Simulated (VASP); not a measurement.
The cell holds one CaS (rock salt) (110) slab, with vacuum along c, ions free to move until forces fall under 0.03 eV/Å, no reconstruction beyond this cell, dipole correction on. Ionisation potential and electron affinity count from the cell's own band edges, surface states included.

Input:

```xyz
16
Lattice="4.0421 0.0000 0.0000 0.0000 5.7164 0.0000 0.0000 0.0000 31.2380" Properties=species:S:1:pos:R:3 pbc="T T T"
Ca     0.0000     0.0000     8.7225
Ca     2.0210     2.8582    10.4423
Ca     0.0000     0.0000    12.6260
Ca     2.0210     2.8582    14.5741
Ca     0.0000     0.0000    16.6638
Ca     2.0210     2.8582    18.6119
Ca     0.0000     0.0000    20.7956
Ca     2.0210     2.8582    22.5155
S      2.0210     0.0000    10.5455
S      0.0000     2.8582     8.5278
S      2.0210     0.0000    14.6068
S      0.0000     2.8582    12.5751
S      2.0210     0.0000    18.6628
S      0.0000     2.8582    16.6312
S      2.0210     0.0000    22.7101
S      0.0000     2.8582    20.6924
```

These are PBE GGA, VASP's PBE PAW potentials (set 64) (plane waves; VASP) values and carry that method's errors. Settings: 400 eV cut-off, 5×4×1 Γ-centred mesh, Gaussian smearing of 0.050 eV, potentials Ca_sv S.

Slab and bulk use different k-meshes, so the surface energy is good to a few per cent at best.

Question: Predict its surface energy, ionisation potential, electron affinity, band gap (on the k-mesh).

Answer: 
The surface energy is 0.92 J/m^2. The ionisation potential comes out as 4.47 eV and the electron affinity is 2.35 eV. The band gap (on the k-mesh) is 2.12 eV.

The cell is a thin slab with vacuum, built from CaS (rock salt): (110) face.
